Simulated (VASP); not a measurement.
# ScHg (Pm-3m) in VASP: further runs

Runs on ScHg. Level: PBEsol. Tasks: relaxation of cell and atoms.

All numbers are computed with VASP 6.6.1; they aren't measurements. Logs are shortened: lines on timing, memory, paths and dates and some standing lists are left out, and cuts for length are marked.

### 1 Starting point

It takes space group Pm-3m (No. 221, cubic). Conventional cell: a = 3.480 Å, b = 3.480 Å, c = 3.480 Å, α = 90.00°, β = 90.00°, γ = 90.00°. Around Sc (site symmetry m-3m) lie 8 Hg at 3.01 Å. Hg (site symmetry m-3m) has 8 Sc at 3.01 Å as nearest neighbours.

The cell was built by a generator and needn't be a form met in nature.

### 2 Relaxation of cell and atoms, PBEsol, target pressure 20 GPa, at which the enthalpy is minimised

Contents of INCAR:

```
SYSTEM = ScHg
PREC = Accurate
ENCUT = 600
EDIFF = 1E-6
ISMEAR = 1
SIGMA = 0.05
LREAL = .False.
LASPH = .True.
NELM = 100
ALGO = Normal
ISIF = 3
LWAVE = .False.
LCHARG = .False.
GGA = PS
IBRION = 2
NSW = 60
EDIFFG = -0.01
PSTRESS = 200.0
```

Contents of KPOINTS:

```
Automatic mesh
0
Gamma
  7 7 7
  0 0 0
```

Contents of POSCAR:

```
ScHg
1.0
    3.4800000000      0.0000000000      0.0000000000
    0.0000000000      3.4800000000      0.0000000000
    0.0000000000      0.0000000000      3.4800000000
Sc Hg
1 1
Direct
    0.0000000000      0.0000000000      0.0000000000
    0.5000000000      0.5000000000      0.5000000000
```

Potentials or basis: VASP PAW PBE potentials, release 64 (Sc_sv, Hg).

On the command line:

```bash
$ cat potpaw_PBE.64/Sc_sv/POTCAR potpaw_PBE.64/Hg/POTCAR > POTCAR
$ mpirun -np 1 vasp_std > vasp.out
```

OUTCAR:

```text
SYSTEM = ScHg
   PREC = Accurate
   ENCUT = 600
   EDIFF = 1E-6
   ISMEAR = 1
   LREAL = .False.
   LASPH = .True.
   NELM = 100
   ISIF = 3
   GGA = PS
   IBRION = 2
   NSW = 60
   EDIFFG = -0.01
   PSTRESS = 200.0

 ion  position               nearest neighbor table
   1  0.000  0.000  0.000-   2 3.01   2 3.01   2 3.01   2 3.01   2 3.01   2 3.01   2 3.01   2 3.01

   2  0.500  0.500  0.500-   1 3.01   1 3.01   1 3.01   1 3.01   1 3.01   1 3.01   1 3.01   1 3.01

  LATTYP: Found a simple cubic cell.
 ALAT       =     3.4800000000

  Lattice vectors:

 A1 = (   3.4800000000,   0.0000000000,   0.0000000000)
 A2 = (   0.0000000000,   3.4800000000,   0.0000000000)
 A3 = (   0.0000000000,   0.0000000000,   3.4800000000)

Analysis of symmetry for initial positions (statically):
=====================================================================
 Subroutine PRICEL returns:
 Original cell was already a primitive cell.

 Routine SETGRP: Setting up the symmetry group for a
 simple cubic supercell.

 Subroutine GETGRP returns: Found 48 space group operations
 (whereof 48 operations were pure point group operations)
 out of a pool of 48 trial point group operations.

The static configuration has the point symmetry O_h .

Analysis of symmetry for dynamics (positions and initial velocities):
=====================================================================
 Subroutine PRICEL returns:
 Original cell was already a primitive cell.

 Routine SETGRP: Setting up the symmetry group for a
 simple cubic supercell.

 Subroutine GETGRP returns: Found 48 space group operations
 (whereof 48 operations were pure point group operations)
 out of a pool of 48 trial point group operations.

The dynamic configuration has the point symmetry O_h .

 Subroutine INISYM returns: Found 48 space group operations
 (whereof 48 operations are pure point group operations),
 and found     1 'primitive' translations

----------------------------------------------------------------------------------------

                                     Primitive cell

  volume of cell :      42.1442

  direct lattice vectors                    reciprocal lattice vectors
     3.480000000  0.000000000  0.000000000     0.287356322  0.000000000  0.000000000
     0.000000000  3.480000000  0.000000000     0.000000000  0.287356322  0.000000000
     0.000000000  0.000000000  3.480000000     0.000000000  0.000000000  0.287356322

  length of vectors
     3.480000000  3.480000000  3.480000000     0.287356322  0.287356322  0.287356322

  position of ions in fractional coordinates (direct lattice)
     0.000000000  0.000000000  0.000000000
     0.500000000  0.500000000  0.500000000

  ion indices of the primitive-cell ions
   primitive index   ion index
                 1           1
                 2           2

----------------------------------------------------------------------------------------

 KPOINTS: Automatic mesh

Automatic generation of k-mesh.
 Grid dimensions read from file:
 generate k-points for:    7    7    7

 Generating k-lattice:

  Cartesian coordinates                     Fractional coordinates (reciprocal lattice)
     0.041050903  0.000000000  0.000000000     0.142857143  0.000000000  0.000000000
     0.000000000  0.041050903  0.000000000     0.000000000  0.142857143  0.000000000
     0.000000000  0.000000000  0.041050903     0.000000000  0.000000000  0.142857143

  Length of vectors
     0.041050903  0.041050903  0.041050903

  Shift w.r.t. Gamma in fractional coordinates (k-lattice)
     0.000000000  0.000000000  0.000000000

 Subroutine IBZKPT returns following result:
 ===========================================

 Found     20 irreducible k-points:

 Following reciprocal coordinates:
            Coordinates               Weight
  0.000000  0.000000  0.000000      1.000000
  0.142857  0.000000  0.000000      6.000000
  0.285714  0.000000  0.000000      6.000000
  0.428571  0.000000  0.000000      6.000000
  0.142857  0.142857  0.000000     12.000000
  0.285714  0.142857  0.000000     24.000000
[... 12 lines left out ...]
  0.428571  0.428571  0.285714     24.000000
  0.428571  0.428571  0.428571      8.000000
   k-points           NKPTS =     20   k-points in BZ     NKDIM =     20   number of bands    NBANDS=     15
   number of dos      NEDOS =    301   number of ions     NIONS =      2
   total plane-waves  NPLWV =  21952
   dimension x,y,z NGX =    28 NGY =   28 NGZ =   28
   dimension x,y,z NGXF=    56 NGYF=   56 NGZF=   56
   ions per type =               1   1
   NGX,Y,Z   is equivalent  to a cutoff of  13.38, 13.38, 13.38 a.u.
   NGXF,Y,Z  is equivalent  to a cutoff of  26.75, 26.75, 26.75 a.u.
 SYSTEM =  ScHg
   PREC   = accura    normal or accurate (medium, high low for compatibility)
   ISTART =      0    job   : 0-new  1-cont  2-samecut
   ICHARG =      2    charge: 1-file 2-atom 10-const
   ISPIN  =      1    spin polarized calculation?
   LNONCOLLINEAR =      F non collinear calculations
   LSORBIT =      F    spin-orbit coupling
   LASPH  =      T    aspherical Exc in radial PAW
   ENCUT  =  600.0 eV  44.10 Ry    6.64 a.u.   6.95  6.95  6.95*2*pi/ulx,y,z
   NELM   =    100;   NELMIN=  2; NELMDL= -5     # of ELM steps
   EDIFF  = 0.1E-05   stopping-criterion for ELM
   LREAL  =      F    real-space projection
   EDIFFG = -.1E-01   stopping-criterion for IOM
   NSW    =     60    number of steps for IOM
   IBRION =      2    ionic relax: 0-MD 1-quasi-New 2-CG
   NFREE  =      1    steps in history (QN), initial steepest desc. (CG)
   ISIF   =      3    stress and relaxation
   ISYM   =      2    0-nonsym 1-usesym 2-fastsym
   POTIM  = 0.5000    time-step for ionic-motion
   TEBEG  =    0.0;   TEEND  =   0.0 temperature during run
   PSTRESS=  200.0 pullay stress
   NELECT =      23.0000    total number of electrons
   NUPDOWN=      -1.0000    fix difference up-down
   EMIN   =  10.00;   EMAX   =-10.00  energy-range for DOS
   EFERMI =   0.00;   METHOD = LEGACY
   ISMEAR =     1;   SIGMA  =   0.05  broadening in eV -4-tet -1-fermi 0-gaus
   EFERMI_NEDOS =   21; number of points for ismear=-14 and -15
   IALGO  =     38    algorithm
   IMIX   =      4    mixing-type and parameters
     AMIX     =   0.40;   BMIX     =  1.00
     AMIX_MAG =   1.60;   BMIX_MAG =  1.00
  volume/ion in A,a.u.               =      21.07       142.20
  Fermi-wavevector in a.u.,A,eV,Ry     =   1.337842  2.528155 24.352000  1.789822
  Thomas-Fermi vector in A             =   2.466359
   LORBIT       =      0    0 simple, 1 ext, 2 COOP (PROOUT), +10 PAW based schemes
   GGA     = PS    functional components
   LHFCALC =     F    Hartree Fock is set to
   AEXX    =    0.0000 exact exchange contribution
   IVDW    =     0    specifies the selected vdW correction
   LEPSILON=     F    determine dielectric tensor
   LRPA    =     F    only Hartree local field effects (RPA)
 conjugate gradient relaxation of ions
 non-spin polarized calculation
 Methfessel and Paxton  Order N= 1 SIGMA  =   0.05
  energy-cutoff  :      600.00
  volume of cell :       42.14
 maximum number of plane-waves:      1418
 NGX is ok and might be reduce to    28
   NGX = 13   NGY = 13   NGZ = 13

--------------------------------------- Ionic step        1  -------------------------------------------

 number of electron      22.9999996 magnetization

 Free energy of the ion-electron system (eV)
  ---------------------------------------------------
  ext. energy  EPLUGINS =         0.00000000
  ---------------------------------------------------
  free energy    TOTEN  =        -8.26448559 eV

  energy without entropy =       -8.26329120  energy(sigma->0) =       -8.26408746

 E-fermi :   4.4225     XC(G=0): -11.1775

 val. band max:        4.4163914831   @ k =   0.4286   0.0000   0.0000
 cond. band min:       4.4251465483   @ k =   0.4286   0.2857   0.0000
 fundamental gap:      0.0087550652
 Fermi energy:         4.4224540853

 k-point     1 :       0.0000    0.0000    0.0000
  band No.  band energies     occupation
      1     -45.4793      2.00000
      2     -24.1375      2.00000
      3     -24.1375      2.00000
      4     -24.1375      2.00000
      5      -4.1952      2.00000
      6      -3.5572      2.00000
      7      -3.5572      2.00000
      8      -2.7111      2.00000
      9      -2.7111      2.00000
     10      -2.7111      2.00000
     11       4.7389     -0.00000
     12       4.7389     -0.00000
     13       6.8821      0.00000
     14       6.8821      0.00000
     15       6.8821      0.00000
[... 483 lines left out ...]
  FREE ENERGIE OF THE ION-ELECTRON SYSTEM (eV)
  ---------------------------------------------------
  free  energy   TOTEN  =        -7.9546081236 eV

  energy  without entropy=       -7.9539253178  energy(sigma->0) =       -7.95438052

  enthalpy is  TOTEN    =        -3.4804950916 eV   P V=        4.4741130319

--------------------------------------- Ionic step        5  -------------------------------------------

 number of electron      23.0000001 magnetization

 Free energy of the ion-electron system (eV)
  ---------------------------------------------------
  ext. energy  EPLUGINS =         0.00000000
  ---------------------------------------------------
  free energy    TOTEN  =        -7.93990766 eV

  energy without entropy =       -7.93921355  energy(sigma->0) =       -7.93967629

 E-fermi :   5.8341     XC(G=0): -12.0253

 val. band max:        5.8307608991   @ k =   0.2857   0.0000   0.0000
 cond. band min:       5.8543628965   @ k =   0.4286   0.2857   0.0000
 fundamental gap:      0.0236019975
 Fermi energy:         5.8341194314

 k-point     1 :       0.0000    0.0000    0.0000
  band No.  band energies     occupation
      1     -43.6309      2.00000
      2     -22.3006      2.00000
      3     -22.3006      2.00000
      4     -22.3006      2.00000
      5      -3.8019      2.00000
      6      -3.0041      2.00000
      7      -3.0041      2.00000
      8      -1.7611      2.00000
      9      -1.7611      2.00000
     10      -1.7611      2.00000
     11       6.2086     -0.00000
     12       6.2086     -0.00000
     13       8.8526      0.00000
     14       8.8526      0.00000
     15       8.8526      0.00000
[... 362 lines left out ...]
 POSITION                                       TOTAL-FORCE (eV/Angst)
 -----------------------------------------------------------------------------------
      0.00000      0.00000      0.00000        -0.000000     -0.000000      0.000000
      1.64671      1.64671      1.64671         0.000000      0.000000      0.000000
 -----------------------------------------------------------------------------------
    total drift:                                0.000000      0.000000      0.000000

  FREE ENERGIE OF THE ION-ELECTRON SYSTEM (eV)
  ---------------------------------------------------
  free  energy   TOTEN  =        -7.9399076553 eV

  energy  without entropy=       -7.9392135486  energy(sigma->0) =       -7.93967629

  enthalpy is  TOTEN    =        -3.4806715770 eV   P V=        4.4592360783

 reached required accuracy - stopping structural energy minimisation
```

Run time: 30 s. Hardware: 1 thread of AMD EPYC 9R45 (Zen 5), shared host; peak memory 0.14 GiB.

What came out:

```yaml
Free_energy: -7.9399 eV
Relaxed_volume: 17.86 Å³/atom
Relaxed_cell: a = 3.293 Å, b = 3.293 Å, c = 3.293 Å, α = 90.00°, β = 90.00°, γ = 90.00°
Space_group_after_relaxing_to_0.05_Å: Pm-3m (No. 221)
Energy_change_on_relaxing_the_enthalpy_is_what_falls: +162.3 meV/atom
Ionic_steps: 5
Pressure_after_relaxing: 20.1 GPa
Band_gap_on_the_k_mesh: none (metal or under the smearing width)
```

Step by step:
| step | energy change (eV) | largest force (eV/Å) | pressure (GPa) | volume (Å³) |
| --- | --- | --- | --- | --- |
| 1 | 0.0000 | 0.0000 | -0.84 | 42.14 |
| 2 | 2.9024 | 0.0000 | 95.65 | 27.54 |
| 3 | 0.2719 | 0.0000 | 17.94 | 36.17 |
| 4 | 0.3099 | 0.0000 | 19.49 | 35.84 |
| 5 | 0.3246 | 0.0000 | 20.06 | 35.72 |

Final structure:
```cif
data_structure
_symmetry_space_group_name_H-M 'P 1'
_symmetry_Int_Tables_number 1
_cell_length_a 3.2934
_cell_length_b 3.2934
_cell_length_c 3.2934
_cell_angle_alpha 90.000
_cell_angle_beta 90.000
_cell_angle_gamma 90.000
_cell_volume 35.72
loop_
_atom_site_label
_atom_site_type_symbol
_atom_site_fract_x
_atom_site_fract_y
_atom_site_fract_z
_atom_site_occupancy
Sc1 Sc 0.00000 0.00000 0.00000 1
Hg1 Hg 0.50000 0.50000 0.50000 1
```

Caveat: the cell is relaxed towards a set pressure, so the enthalpy falls and the energy may rise; the volume moved by over 15 % at a fixed basis, so the end points are rough; the PAW data sets were made with another functional, which shifts forces and pressure a little.

### 3 Relaxation of cell and atoms, PBEsol, target pressure 40 GPa, at which the enthalpy is minimised

Contents of INCAR:

```
PREC     = Accurate       # precision mode
ENCUT    = 600            # plane-wave cutoff, eV
EDIFF    = 1E-6           # SCF threshold, eV
ISMEAR   = 1              # smearing method
SIGMA    = 0.05           # smearing width, eV
LREAL    = F              # projectors in reciprocal space
LASPH    = T              # aspherical terms in the spheres
NELM     = 80             # most SCF steps
ALGO     = Normal         # electronic algorithm
ISIF     = 3              # what is computed and relaxed
LWAVE    = F              # write WAVECAR
LCHARG   = F              # write CHGCAR
GGA      = PS             # functional
IBRION   = 2              # ionic algorithm
NSW      = 60             # ionic steps
EDIFFG   = -0.01          # ionic threshold
PSTRESS  = 400.0
```

Contents of KPOINTS:

```
Automatic mesh
0
Gamma
  7 7 7
```

POSCAR is that of step 2.

Potentials or basis: VASP PAW PBE potentials, release 64 (Sc_sv, Hg).

On the command line:

```bash
$ cat potpaw_PBE.64/Sc_sv/POTCAR potpaw_PBE.64/Hg/POTCAR > POTCAR
$ mpirun -np 1 vasp_std > vasp.out
```

Run time: 67 s. Hardware: 1 thread of AMD EPYC 9R45 (Zen 5), shared host; peak memory 0.15 GiB.

The run converged. Its results:

```
Free energy                                            : -7.3559 eV
Relaxed volume                                         : 16.26 Å³/atom
Relaxed cell                                           : a = 3.192 Å, b = 3.192 Å, c = 3.192 Å, α = 90.00°, β = 90.00°, γ = 90.00°
Space group after relaxing (to 0.05 Å)                 : Pm-3m (No. 221)
Energy change on relaxing (the enthalpy is what falls) : +454.3 meV/atom
Ionic steps                                            : 17
Pressure after relaxing                                : 40.0 GPa
Band gap on the k mesh                                 : none (metal or under the smearing width)
```

Step by step:
| step | energy change (eV) | largest force (eV/Å) | pressure (GPa) | volume (Å³) |
| --- | --- | --- | --- | --- |
| 1 | 0.0000 | 0.0000 | -0.84 | 42.14 |
| 2 | 19.6232 | 0.0000 | 564.72 | 17.14 |
| 3 | 0.5240 | 0.0000 | 27.19 | 34.36 |
| 4 | 0.7109 | 0.0000 | 33.56 | 33.38 |
| 5 | 0.9184 | 0.0000 | 40.24 | 32.48 |
| 6 | 0.8746 | 0.0000 | 38.96 | 32.65 |
| 7 | 0.8767 | 0.0000 | 38.97 | 32.64 |
| 8 | 0.8829 | 0.0000 | 39.15 | 32.62 |
| 9 | 0.8830 | 0.0000 | 39.18 | 32.62 |
| 10 | 0.8833 | 0.0000 | 39.17 | 32.62 |
| 11 | 0.8838 | 0.0000 | 39.16 | 32.61 |
| 12 | 0.8847 | 0.0000 | 39.23 | 32.61 |
| 13 | 0.8867 | 0.0000 | 39.29 | 32.60 |
| 14 | 0.8907 | 0.0000 | 39.41 | 32.59 |
| 15 | 0.8986 | 0.0000 | 39.65 | 32.55 |
| 16 | 0.9146 | 0.0000 | 40.21 | 32.49 |
| 17 | 0.9086 | 0.0000 | 39.99 | 32.51 |

Final structure:
```
Sc Hg
1.0
     3.19172    0.00000    0.00000
     0.00000    3.19172    0.00000
     0.00000    0.00000    3.19172
Sc Hg
1 1
Direct
  0.00000 0.00000 0.00000
  0.50000 0.50000 0.50000
```

Levels at points of the mesh, in eV from the Fermi level:
```
           k point  band 9  band 10  band 11  band 12  band 13  band 14  band 15
(0.00, 0.00, 0.00)   -7.79    -7.79     0.51     0.51     3.47     3.47     3.47
```

Caveat: the cell is relaxed towards a set pressure, so the enthalpy falls and the energy may rise; the volume moved by over 15 % at a fixed basis, so the end points are rough; the PAW data sets were made with another functional, which shifts forces and pressure a little. Spin-orbit coupling is left out, which matters for the levels of Hg.

[end of part 1 of 2]
